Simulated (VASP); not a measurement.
# YSi2Os2 (P1) in VASP: single point with HSE06

Aim: the single point of YSi2Os2 with HSE06.

All numbers are computed with VASP 6.6.1; they aren't measurements. Logs are shortened: lines on timing, memory, paths and dates and some standing lists are left out, and cuts for length are marked.

## 1. The structure

The typed cell holds 5 atoms: a = 4.218 Å, b = 4.251 Å, c = 5.835 Å, α = 68.72°, β = 68.39°, γ = 89.39°.

The cell was built by a generator and needn't be a form met in nature.

## 2. Single point, HSE06, collinear spin, typed start

Contents of POSCAR:

```
YSi2Os2
1.0
    0.0225320000      4.2183860000     -0.0070940000
    4.2507940000      0.0225320000      0.0126870000
    2.1217980000      2.1287700000     -5.0012550000
Y Os Si
1 2 2
Direct
    0.9852120000      0.0404220000      0.9989130000
    0.7190530000      0.2660140000      0.4888240000
    0.2678360000      0.8146000000      0.4566670000
    0.3635660000      0.3886180000      0.2739100000
    0.5991260000      0.5756210000      0.7807980000
```

Contents of INCAR.step1:

```
ALGO = Normal
EDIFF = 1E-5
ENCUT = 520
GGA = PE
ISIF = 2
ISMEAR = 0
ISPIN = 2
ISYM = 0
LASPH = True
LCHARG = False
LMAXMIX = 4
LORBIT = 11
LREAL = False
LWAVE = True
MAGMOM = 0 1.4 1.4 0 0
NBANDS = 30
NELM = 150
PREC = Accurate
SIGMA = 0.0128
```

Contents of INCAR.step2:

```
ALGO = Normal
EDIFF = 1E-6
ENCUT = 520
GGA = PE
HFSCREEN = 0.2079
ISIF = 2
ISMEAR = 0
ISPIN = 2
ISTART = 1
ISYM = 0
LASPH = True
LCHARG = False
LHFCALC = True
LMAXMIX = 4
LORBIT = 11
LREAL = False
LWAVE = False
MAGMOM = 0 1.4 1.4 0 0
NBANDS = 30
NELM = 150
PREC = Accurate
PRECFOCK = Fast
SIGMA = 0.0128
```

Contents of KPOINTS:

```
k-points
0
Gamma
  3 3 2
```

Potentials or basis: VASP PAW PBE potentials, release 64 (Y_sv, Os, Si).

Command:

```
> cat potpaw_PBE.64/Y_sv/POTCAR potpaw_PBE.64/Os/POTCAR potpaw_PBE.64/Si/POTCAR > POTCAR
> cp INCAR.step1 INCAR
> mpirun -np 1 vasp_std > vasp.out
> cp INCAR.step2 INCAR
> mpirun -np 1 vasp_std > vasp.out
```

OUTCAR:

```text
EDIFF = 1E-6
   ENCUT = 520
   GGA = PE
   HFSCREEN = 0.2079
   ISIF = 2
   ISMEAR = 0
   ISPIN = 2
   ISTART = 1
   ISYM = 0
   LASPH = True
   LHFCALC = True
   LORBIT = 11
   LREAL = False
   NELM = 150
   PREC = Accurate
   PRECFOCK = Fast

 ion  position               nearest neighbor table
   1  0.985  0.040  0.999-   5 2.97   5 3.02   3 3.08   3 3.15   2 3.16   4 3.19   2 3.25   4 3.31
                             4 3.31   2 3.34   4 3.37   2 3.38   5 3.39   5 3.41   3 3.43   3 3.47
   2  0.719  0.266  0.489-   4 2.23   5 2.42   4 2.51   5 2.75   3 2.82   3 2.99   3 2.99   1 3.16
                             3 3.21   1 3.25   1 3.34   1 3.38
   3  0.268  0.815  0.457-   4 2.25   4 2.38   5 2.66   5 2.70   2 2.82   2 2.99   2 2.99   1 3.08
                             1 3.15   2 3.21   1 3.43   1 3.47
   4  0.364  0.389  0.274-   2 2.23   3 2.25   3 2.38   5 2.48   2 2.51   1 3.19   1 3.31   1 3.31
                             1 3.37   1 3.63
   5  0.599  0.576  0.781-   2 2.42   4 2.48   3 2.66   3 2.70   2 2.75   1 2.97   1 3.02   1 3.39
                             1 3.41

IMPORTANT INFORMATION: All symmetrisations will be switched off!
NOSYMM: (Re-)initialisation of all symmetry stuff for point group C_1.

----------------------------------------------------------------------------------------

                                     Primitive cell

  volume of cell :      89.7265

  direct lattice vectors                    reciprocal lattice vectors
     0.022532000  4.218386000 -0.007094000    -0.001556909  0.237234510  0.100317672
     4.250794000  0.022532000  0.012687000     0.234959804 -0.001088154  0.099219258
     2.121798000  2.128770000 -5.001255000     0.000598246 -0.000339264 -0.199840412

  length of vectors
     4.218452140  4.250872649  5.834915598     0.257577701  0.255052455  0.199841595

  position of ions in fractional coordinates (direct lattice)
     0.985212000  0.040422000  0.998913000
     0.719053000  0.266014000  0.488824000
     0.267836000  0.814600000  0.456667000
     0.363566000  0.388618000  0.273910000
     0.599126000  0.575621000  0.780798000

  ion indices of the primitive-cell ions
   primitive index   ion index
                 1           1
                 2           2
                 3           3
                 4           4
                 5           5

----------------------------------------------------------------------------------------

 KPOINTS: k-points

Automatic generation of k-mesh.
 Grid dimensions read from file:
[... 92 lines left out ...]
  volume of cell :       89.73
 maximum number of plane-waves:      2431
  NGX = 18; NGY = 18; NGZ = 24

 number of electron      34.9999999 magnetization      -0.1111103

 Free energy of the ion-electron system (eV)
  ---------------------------------------------------
  ext. energy  EPLUGINS =         0.00000000
  ---------------------------------------------------
  free energy    TOTEN  =       -48.32659515 eV

  energy without entropy =      -48.32659515  energy(sigma->0) =      -48.32659515

 E-fermi :   6.4058     XC(G=0):  -9.3954

 val. band max:        6.3565870949   @ k =  -0.3333   0.3333  -0.0000
 cond. band min:       6.4539857251   @ k =   0.0000   0.0000   0.0000
 fundamental gap:      0.0973986302
 Fermi energy:         6.4058323416

 spin component 1

 k-point     1 :       0.0000    0.0000    0.0000
  band No.  band energies     occupation
      1     -39.3991      1.00000
      2     -18.0879      1.00000
      3     -18.0478      1.00000
      4     -17.9531      1.00000
      5      -5.7326      1.00000
      6      -2.0969      1.00000
[... 309 lines left out ...]
     28      13.8085      0.00000
     29      14.1638      0.00000
 Fermi energy:         6.4058323416

 spin component 2

 k-point     1 :       0.0000    0.0000    0.0000
  band No.  band energies     occupation
      1     -39.4064      1.00000
      2     -18.0963      1.00000
      3     -18.0576      1.00000
      4     -17.9651      1.00000
      5      -5.7420      1.00000
      6      -2.1054      1.00000
[... 309 lines left out ...]
     28      13.7870      0.00000
     29      14.1440      0.00000
 [bands above 29 left out]

------------------------ aborting loop because EDIFF is reached ----------------------------------------

  FORCE on cell =-STRESS in cart. coord.  units (eV):
  Direction    XX          YY          ZZ          XY          YZ          ZX
  --------------------------------------------------------------------------------------
  -------------------------------------------------------------------------------------
  Total       -4.4548761     -5.0712793     -6.6318851     -0.0642183     -2.1251247     -0.0758361
  in kB      -79.5473006    -90.5539392   -118.4204780     -1.1466971    -37.9467192     -1.3541475
  external PRESSURE =     -96.1739059 kB  Pullay stress =       0.0000000 kB

 VOLUME and BASIS-vectors are now :
 -----------------------------------------------------------------------------
  energy-cutoff  :      520.00
  volume of cell :       89.73
      direct lattice vectors                 reciprocal lattice vectors
     0.022532000  4.218386000 -0.007094000    -0.001556909  0.237234510  0.100317672
     4.250794000  0.022532000  0.012687000     0.234959804 -0.001088154  0.099219258
     2.121798000  2.128770000 -5.001255000     0.000598246 -0.000339264 -0.199840412

 POSITION                                       TOTAL-FORCE (eV/Angst)
 -----------------------------------------------------------------------------------
      2.31352      6.28337     -5.00229        -0.888630      0.257437     -0.067899
      2.18416      4.07983     -2.44646        -0.182971      2.660850     -1.818156
      4.43769      2.12033     -2.27547        -1.860867     -0.816378     -2.963643
      2.24131      2.12551     -1.36754         1.177892     -2.009673      1.204244
      4.11704      4.20245     -3.90192         1.754575     -0.092236      3.645454
 -----------------------------------------------------------------------------------
    total drift:                               -0.000581      0.000327     -0.000423

  FREE ENERGIE OF THE ION-ELECTRON SYSTEM (eV)
  ---------------------------------------------------
  free  energy   TOTEN  =       -48.3265951526 eV

  energy  without entropy=      -48.3265951523  energy(sigma->0) =      -48.32659515

 total charge

# of ion       s       p       d       f       tot
--------------------------------------------------
    1        2.163   6.316   0.847   0.041   9.368
    2        0.606   0.593   6.226   0.000   7.426
    3        0.604   0.579   6.221   0.000   7.405
    4        0.763   0.977   0.000   0.000   1.741
    5        0.764   0.863   0.000   0.000   1.627
--------------------------------------------------
tot          4.901   9.328  13.295   0.041  27.566

 magnetization (x)

# of ion       s       p       d       f       tot
--------------------------------------------------
    1       -0.000  -0.001  -0.013  -0.000  -0.014
    2       -0.000  -0.002  -0.020   0.000  -0.023
    3       -0.001   0.000  -0.054   0.000  -0.055
    4       -0.000  -0.000   0.000   0.000  -0.000
    5        0.000   0.000   0.000   0.000   0.001
--------------------------------------------------
tot         -0.001  -0.003  -0.087  -0.000  -0.091
```

OSZICAR.step1:

```text
N       E                     dE             d eps       ncg     rms          rms(c)
DAV:   1     0.163671777854E+03    0.16367E+03   -0.15360E+04  1200   0.107E+03
DAV:   2    -0.296611926011E+02   -0.19333E+03   -0.17621E+03  1260   0.293E+02
DAV:   3    -0.435185455479E+02   -0.13857E+02   -0.13229E+02  1840   0.594E+01
DAV:   4    -0.440250656674E+02   -0.50652E+00   -0.50234E+00  1658   0.110E+01
DAV:   5    -0.440338366041E+02   -0.87709E-02   -0.87677E-02  1744   0.131E+00    0.332E+01
DAV:   6    -0.423123232248E+02    0.17215E+01   -0.47771E+00  1698   0.112E+01    0.177E+01
DAV:   7    -0.421276209727E+02    0.18470E+00   -0.22154E+00  1670   0.788E+00    0.130E+01
DAV:   8    -0.419128752038E+02    0.21475E+00   -0.76850E-01  1778   0.521E+00    0.406E+00
DAV:   9    -0.419396824292E+02   -0.26807E-01   -0.20637E-01  1694   0.351E+00    0.161E+00
DAV:  10    -0.419041362900E+02    0.35546E-01   -0.83822E-02  1788   0.264E+00    0.504E-01
DAV:  11    -0.419044099684E+02   -0.27368E-03   -0.10462E-02  1426   0.599E-01    0.290E-01
DAV:  12    -0.419044639298E+02   -0.53961E-04   -0.84919E-04  1622   0.148E-01    0.188E-01
DAV:  13    -0.419044367772E+02    0.27153E-04   -0.17366E-04  1654   0.783E-02    0.525E-02
DAV:  14    -0.419044409777E+02   -0.42005E-05   -0.53660E-05  1468   0.442E-02
   1 F= -.41904441E+02 E0= -.41904440E+02  d E =-.226725E-05  mag=    -0.1107
```

It took 13 min on 1 thread of AMD EPYC 9R45 (Zen 5), shared host; peak memory 0.35 GiB.

Results:

```yaml
Free_energy: -48.3266 eV
Pressure: -9.6 GPa
Largest_force: 4.047 eV/Å
Band_gap_on_the_k_mesh: none (metal or under the smearing width)
Net_moment: -0.11 μB per cell
Site_moments: Y -0.01; Os -0.02, -0.06; Si -0.00, +0.00 μB
Valence_electrons_inside_the_program's_atomic_spheres: Y 9.37; Os 7.43, 7.41; Si 1.74, 1.63
```

Forces on the atoms (eV/Å):
```
Y   -0.889  0.257 -0.068
Os  -0.183  2.661 -1.818
Os  -1.861 -0.816 -2.964
Si   1.178 -2.010  1.204
Si   1.755 -0.092  3.645
```

Stress tensor (GPa, compression positive):
```
 -7.95  -0.11  -0.14
 -0.11  -9.06  -3.79
 -0.14  -3.79 -11.84
```

Caveat: the k mesh is coarse (spacing up to 0.63 Å⁻¹), so the values aren't converged, least of all with exact exchange; the PAW data sets were made with another functional, which shifts forces and pressure a little.
